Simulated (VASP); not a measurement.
# CsSi (P-6m2) in VASP: a series of runs

CsSi is run at these levels: PBE; tasks: single point, relaxation of cell and atoms.

Program: VASP 6.6.1. These are calculated values, not measurements. Logs are shortened: lines on timing, memory, paths and dates and some standing lists are left out, and cuts for length are marked.

### 1 The cell of the first run

The structure is hexagonal, space group P-6m2 (No. 187). Conventional cell: a = 3.618 Å, b = 3.618 Å, c = 6.124 Å, α = 90.00°, β = 90.00°, γ = 120.00°. Within 4.8 Å of Cs (site symmetry -6m2) lie 6 Cs at 3.62 Å and 6 Si at 3.71 Å. Si (site symmetry -6m2) has 6 Si at 3.62 Å and 6 Cs at 3.71 Å within 4.8 Å.

### 2 Single point, PBE

Contents of INCAR:

```
ALGO = Normal ; EDIFF = 1E-7
ENCUT = 520 ; GGA = PE
ISIF = 2 ; ISMEAR = 0
LASPH = True ; LCHARG = False
LREAL = False ; LWAVE = False
NBANDS = 14 ; NELM = 100
PREC = Accurate ; SIGMA = 0.1
```

Contents of KPOINTS:

```
k-points
0
Gamma
  18 18 10
```

Contents of POSCAR:

```
CsSi
1.0
    3.6175540413      0.0000000020      0.0000000000
   -1.8087770224      3.1328936984      0.0000000000
    0.0000000000      0.0000000000      6.1239603889
Cs Si
1 1
Direct
    0.0000000000      0.0000000000      0.0000000000
    0.3333333333      0.6666666667      0.5000000000
```

Potentials or basis: VASP PAW PBE potentials, release 64 (Cs_sv, Si).

Started as:

```sh
$ cat potpaw_PBE.64/Cs_sv/POTCAR potpaw_PBE.64/Si/POTCAR > POTCAR
$ mpirun -np 1 vasp_std > vasp.out
```

OUTCAR:

```text
EDIFF = 1E-7
   ENCUT = 520
   GGA = PE
   ISIF = 2
   ISMEAR = 0
   LASPH = True
   LREAL = False
   NELM = 100
   PREC = Accurate

 ion  position               nearest neighbor table
   1  0.000  0.000  0.000-
   2  0.333  0.667  0.500-

  LATTYP: Found a hexagonal cell.
 ALAT       =     3.6175540413
 C/A-ratio  =     1.6928455854

  Lattice vectors:

 A1 = (   3.6175540413,   0.0000000020,   0.0000000000)
 A2 = (  -1.8087770224,   3.1328936984,   0.0000000000)
 A3 = (   0.0000000000,   0.0000000000,   6.1239603889)

Analysis of symmetry for initial positions (statically):
=====================================================================
 Subroutine PRICEL returns:
 Original cell was already a primitive cell.

 Routine SETGRP: Setting up the symmetry group for a
 hexagonal supercell.

 Subroutine GETGRP returns: Found 12 space group operations
 (whereof 12 operations were pure point group operations)
 out of a pool of 24 trial point group operations.

The static configuration has the point symmetry D_3h.

Analysis of symmetry for dynamics (positions and initial velocities):
=====================================================================
 Subroutine PRICEL returns:
 Original cell was already a primitive cell.

 Routine SETGRP: Setting up the symmetry group for a
 hexagonal supercell.

 Subroutine GETGRP returns: Found 12 space group operations
 (whereof 12 operations were pure point group operations)
 out of a pool of 24 trial point group operations.

The dynamic configuration has the point symmetry D_3h.

 Subroutine INISYM returns: Found 12 space group operations
 (whereof 12 operations are pure point group operations),
 and found     1 'primitive' translations

----------------------------------------------------------------------------------------

                                     Primitive cell

  volume of cell :      69.4054

  direct lattice vectors                    reciprocal lattice vectors
     3.617554041  0.000000002  0.000000000     0.276429872  0.159596861  0.000000000
    -1.808777022  3.132893698  0.000000000    -0.000000000  0.319193722  0.000000000
     0.000000000  0.000000000  6.123960389     0.000000000  0.000000000  0.163293022

  length of vectors
     3.617554041  3.617554041  6.123960389     0.319193722  0.319193722  0.163293022

  position of ions in fractional coordinates (direct lattice)
     0.000000000  0.000000000  0.000000000
     0.333333333  0.666666667  0.500000000

  ion indices of the primitive-cell ions
   primitive index   ion index
                 1           1
                 2           2

----------------------------------------------------------------------------------------

 KPOINTS: k-points

Automatic generation of k-mesh.
 Grid dimensions read from file:
 generate k-points for:   18   18   10

 Generating k-lattice:

  Cartesian coordinates                     Fractional coordinates (reciprocal lattice)
     0.015357215  0.008866492  0.000000000     0.055555556 -0.000000000  0.000000000
    -0.000000000  0.017732985  0.000000000    -0.000000000  0.055555556  0.000000000
     0.000000000  0.000000000  0.016329302     0.000000000  0.000000000  0.100000000

  Length of vectors
     0.017732985  0.017732985  0.016329302

  Shift w.r.t. Gamma in fractional coordinates (k-lattice)
     0.000000000  0.000000000  0.000000000

 Subroutine IBZKPT returns following result:
 ===========================================

 Found    222 irreducible k-points:

 Following reciprocal coordinates:
            Coordinates               Weight
  0.000000  0.000000  0.000000      1.000000
  0.055556 -0.000000  0.000000      6.000000
  0.111111 -0.000000  0.000000      6.000000
  0.166667 -0.000000  0.000000      6.000000
  0.222222 -0.000000  0.000000      6.000000
  0.277778 -0.000000  0.000000      6.000000
[... 16 lines left out ...]
  0.333333  0.111111  0.000000     12.000000
  0.388889  0.111111  0.000000     12.000000
 [... further k-points ...]
   k-points           NKPTS =    222   k-points in BZ     NKDIM =    222   number of bands    NBANDS=     14
   number of dos      NEDOS =    301   number of ions     NIONS =      2
   total plane-waves  NPLWV =  37632
   dimension x,y,z NGX =    28 NGY =   28 NGZ =   48
   dimension x,y,z NGXF=    56 NGYF=   56 NGZF=   96
   ions per type =               1   1
   NGX,Y,Z   is equivalent  to a cutoff of  12.87, 12.87, 13.03 a.u.
   NGXF,Y,Z  is equivalent  to a cutoff of  25.73, 25.73, 26.06 a.u.
 SYSTEM =  unknown system
   PREC   = accura    normal or accurate (medium, high low for compatibility)
   ISTART =      0    job   : 0-new  1-cont  2-samecut
   ICHARG =      2    charge: 1-file 2-atom 10-const
   ISPIN  =      1    spin polarized calculation?
   LNONCOLLINEAR =      F non collinear calculations
   LSORBIT =      F    spin-orbit coupling
   LASPH  =      T    aspherical Exc in radial PAW
   ENCUT  =  520.0 eV  38.22 Ry    6.18 a.u.   6.73  6.73 11.39*2*pi/ulx,y,z
   NELM   =    100;   NELMIN=  2; NELMDL= -5     # of ELM steps
   EDIFF  = 0.1E-06   stopping-criterion for ELM
   LREAL  =      F    real-space projection
   EDIFFG = 0.1E-05   stopping-criterion for IOM
   NSW    =      0    number of steps for IOM
   IBRION =     -1    ionic relax: 0-MD 1-quasi-New 2-CG
   NFREE  =      0    steps in history (QN), initial steepest desc. (CG)
   ISIF   =      2    stress and relaxation
   ISYM   =      2    0-nonsym 1-usesym 2-fastsym
   POTIM  = 0.5000    time-step for ionic-motion
   TEBEG  =    0.0;   TEEND  =   0.0 temperature during run
   PSTRESS=    0.0 pullay stress
   NELECT =      13.0000    total number of electrons
   NUPDOWN=      -1.0000    fix difference up-down
   EMIN   =  10.00;   EMAX   =-10.00  energy-range for DOS
   EFERMI =   0.00;   METHOD = LEGACY
   ISMEAR =     0;   SIGMA  =   0.10  broadening in eV -4-tet -1-fermi 0-gaus
   EFERMI_NEDOS =   21; number of points for ismear=-14 and -15
   IALGO  =     38    algorithm
   IMIX   =      4    mixing-type and parameters
     AMIX     =   0.40;   BMIX     =  1.00
     AMIX_MAG =   1.60;   BMIX_MAG =  1.00
  volume/ion in A,a.u.               =      34.70       234.19
  Fermi-wavevector in a.u.,A,eV,Ry     =   0.936681  1.770070 11.937355  0.877371
  Thomas-Fermi vector in A             =   2.063715
   LORBIT       =      0    0 simple, 1 ext, 2 COOP (PROOUT), +10 PAW based schemes
   GGA     = PE    functional components
   LHFCALC =     F    Hartree Fock is set to
   AEXX    =    0.0000 exact exchange contribution
   IVDW    =     0    specifies the selected vdW correction
   LEPSILON=     F    determine dielectric tensor
   LRPA    =     F    only Hartree local field effects (RPA)
 non-spin polarized calculation
 Gauss-broadening in eV      SIGMA  =   0.10
  energy-cutoff  :      520.00
  volume of cell :       69.41
 maximum number of plane-waves:      1890
 NGX is ok and might be reduce to    28
   NGX = 13   NGY = 13   NGZ = 23

 number of electron      13.0000000 magnetization

 Free energy of the ion-electron system (eV)
  ---------------------------------------------------
  ext. energy  EPLUGINS =         0.00000000
  ---------------------------------------------------
  free energy    TOTEN  =        -4.32220925 eV

  energy without entropy =       -4.31063144  energy(sigma->0) =       -4.31642035

 E-fermi :   3.2572     XC(G=0):  -8.7080

 val. band max:        3.2493317244   @ k =   0.4444  -0.0000   0.5000
 cond. band min:       3.2667849596   @ k =   0.3889   0.0556   0.5000
 fundamental gap:      0.0174532352
 Fermi energy:         3.2572331616

 k-point     1 :       0.0000    0.0000    0.0000
  band No.  band energies     occupation
      1     -19.9349      2.00000
      2      -6.7115      2.00000
      3      -5.2328      2.00000
      4      -5.2328      2.00000
      5      -4.3997      2.00000
      6       3.2146      1.45369
      7       4.4723      0.00000
      8       6.8008      0.00000
      9       6.8008      0.00000
     10       8.2893      0.00000
     11       8.2893      0.00000
     12       8.7196      0.00000
     13      10.7331      0.00000
     14      11.1356      0.00000

 k-point     2 :       0.0556   -0.0000    0.0000
  band No.  band energies     occupation
      1     -19.9204      2.00000
      2      -6.6923      2.00000
      3      -5.3572      2.00000
      4      -5.2559      2.00000
      5      -4.3463      2.00000
      6       3.2093      1.50255
      7       4.6213      0.00000
      8       6.5186      0.00000
      9       6.7912      0.00000
     10       8.0655      0.00000
     11       8.3370      0.00000
     12       8.8096      0.00000
     13      10.8135      0.00000
     14      11.0342      0.00000

 k-point     3 :       0.1111   -0.0000    0.0000
  band No.  band energies     occupation
      1     -19.8783      2.00000
      2      -6.6364      2.00000
      3      -5.6823      2.00000
      4      -5.3212      2.00000
      5      -4.2077      2.00000
      6       3.1907      1.65329
      7       5.0001      0.00000
      8       5.8745      0.00000
      9       6.7306      0.00000
     10       7.6192      0.00000
     11       8.5320      0.00000
     12       8.9650      0.00000
     13      10.1380      0.00000
     14      10.7514      0.00000
[... 324 lines left out ...]
 k-point    23 :       0.3333    0.1111    0.0000
  band No.  band energies     occupation
      1     -19.4551      2.00000
      2      -7.7865      2.00000
      3      -6.0979      2.00000
      4      -6.0554      2.00000
      5      -2.6148      2.00000
      6       1.9480      2.00000
      7       2.7912      2.00000
      8       4.7602      0.00000
      9       5.3924      0.00000
     10       7.0219      0.00000
     11       9.3377      0.00000
     12       9.4335      0.00000
     13      10.1247      0.00000
     14      11.5811      0.00000

 k-point    24 :       0.3889    0.1111    0.0000
  band No.  band energies     occupation
      1     -19.4080      2.00000
      2      -7.9691      2.00000
      3      -6.1695      2.00000
      4      -5.9880      2.00000
      5      -2.3354      2.00000
      6       1.4865      2.00000
      7       2.7217      2.00000
      8       4.6128      0.00000
      9       5.2606      0.00000
     10       6.7862      0.00000
     11       9.4095      0.00000
     12       9.9050      0.00000
     13      10.4740      0.00000
     14      11.3650      0.00000

 [... further k-points ...]

------------------------ aborting loop because EDIFF is reached ----------------------------------------

  FORCE on cell =-STRESS in cart. coord.  units (eV):
  Direction    XX          YY          ZZ          XY          YZ          ZX
  --------------------------------------------------------------------------------------
  -------------------------------------------------------------------------------------
  Total        0.0525460      0.0525460      0.0444165     -0.0000000      0.0000000      0.0000000
  in kB        1.2129900      1.2129900      1.0253259     -0.0000000      0.0000000      0.0000000
  external PRESSURE =       1.1504353 kB  Pullay stress =       0.0000000 kB

 VOLUME and BASIS-vectors are now :
 -----------------------------------------------------------------------------
  energy-cutoff  :      520.00
  volume of cell :       69.41
      direct lattice vectors                 reciprocal lattice vectors
     3.617554041  0.000000002  0.000000000     0.276429872  0.159596861  0.000000000
    -1.808777022  3.132893698  0.000000000    -0.000000000  0.319193722  0.000000000
     0.000000000  0.000000000  6.123960389     0.000000000  0.000000000  0.163293022

 POSITION                                       TOTAL-FORCE (eV/Angst)
 -----------------------------------------------------------------------------------
      0.00000      0.00000      0.00000        -0.000000      0.000000      0.000000
     -0.00000      2.08860      3.06198         0.000000     -0.000000      0.000000
 -----------------------------------------------------------------------------------
    total drift:                                0.000000     -0.000000      0.000000

  FREE ENERGIE OF THE ION-ELECTRON SYSTEM (eV)
  ---------------------------------------------------
  free  energy   TOTEN  =        -4.3222092548 eV

  energy  without entropy=       -4.3106314373  energy(sigma->0) =       -4.31642035
```

Run time: 85 s. Hardware: 1 thread of Intel Xeon Platinum 8559C (Emerald Rapids), shared host; peak memory 0.33 GiB.

What came out:

```yaml
Free_energy: -4.3222 eV
Pressure: 0.1 GPa
Band_gap_on_the_k_mesh: zero (an odd number of electrons rules out a gap without spin polarisation)
```

Caveat: spin-orbit coupling is left out, which moves the levels of the heavy elements.

### 3 Single point, PBE

This run uses another cell than the first one, of 34.56 Å³/atom.

Contents of INCAR:

```
SYSTEM = CsSi
PREC = Accurate
ENCUT = 520
EDIFF = 1E-7
ISMEAR = 0
SIGMA = 0.1
LREAL = .FALSE.
LASPH = .TRUE.
NELM = 100
ALGO = Normal
ISIF = 2
LWAVE = .FALSE.
LCHARG = .FALSE.
GGA = PE
NBANDS = 14
```

Contents of KPOINTS:

```
Automatic mesh
0
G
  12 12 10
  0 0 0
```

Contents of POSCAR:

```
CsSi
1.0
    3.6162056506      0.0000000020      0.0000000000
   -1.8081028270      3.1317259577      0.0000000000
    0.0000000000      0.0000000000      6.1028085567
Cs Si
1 1
Direct
    0.0000000000      0.0000000000      0.0000000000
    0.3333333333      0.6666666667      0.5000000000
```

Potentials or basis: VASP PAW PBE potentials, release 64 (Cs_sv, Si).

Started as:

```sh
$ cat potpaw_PBE.64/Cs_sv/POTCAR potpaw_PBE.64/Si/POTCAR > POTCAR
$ mpirun -np 1 vasp_std > vasp.out
```

Run time: 48 s. Hardware: 1 thread of Intel Xeon Platinum 8559C (Emerald Rapids), shared host; peak memory 0.25 GiB.

Results (log left out):

```
Free energy            : -4.3201 eV
Pressure               : 0.1 GPa
Band gap on the k mesh : zero (an odd number of electrons rules out a gap without spin polarisation)
```

Levels at points of the mesh, in eV from the Fermi level:
```
           k point  band 3  band 4  band 5  band 6  band 7  band 8  band 9  band 10
(0.00, 0.00, 0.00)   -8.47   -8.47   -7.63    0.00    1.24    3.56    3.56     5.07
(0.50, 0.00, 0.00)   -9.22   -9.15   -5.54   -2.05   -0.63    1.10    2.50     4.03
(0.00, 0.00, 0.50)   -8.47   -8.47   -6.74   -1.74    1.88    3.86    3.86     4.47
(0.50, 0.00, 0.50)   -9.30   -9.15   -5.67   -1.72    0.04    1.85    2.17     3.07
```

Caveat: spin-orbit coupling is left out, which moves the levels of the heavy elements.

[end of part 1 of 2]

The gap in the log of VASP goes by the Fermi energy; the results here count the filled bands.